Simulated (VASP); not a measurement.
Given:

```xyz
2
Lattice="2.9003 0.0000 0.0000 0.0000 2.8068 0.0000 0.0000 0.0000 2.9057" Properties=species:S:1:pos:R:3 pbc="T T T"
Ga     1.4502     1.4034     1.4529
Co     0.0450     0.0000     0.0000
```

The numbers are results of PBE GGA, VASP's PBE PAW potentials (set 64) (plane waves; VASP), not measurements. Settings: 400 eV cut-off, 11×12×11 Γ-centred mesh, first-order Methfessel-Paxton smearing of 0.10 eV, potentials Ga_d Co.

**Question.** Give the force on each atom (eV/Å).

**Answer.** 
```csv
atom,Fx,Fy,Fz
Ga1,0.294,0.000,0.000
Co2,-0.294,0.000,0.000
```

**Question.** Give the stress tensor in GPa (positive for a compressed cell).

**Answer.** 
```
0.55  0.00  0.00
0.00  4.19  0.00
0.00  0.00  0.89
```
The pressure is its mean diagonal, 1.88 GPa.

The compound is CoGa in the CsCl type structure. The cell was not relaxed at this level, atoms are displaced from their ideal sites. The run is not spin-polarised, so no magnetic state was tried.
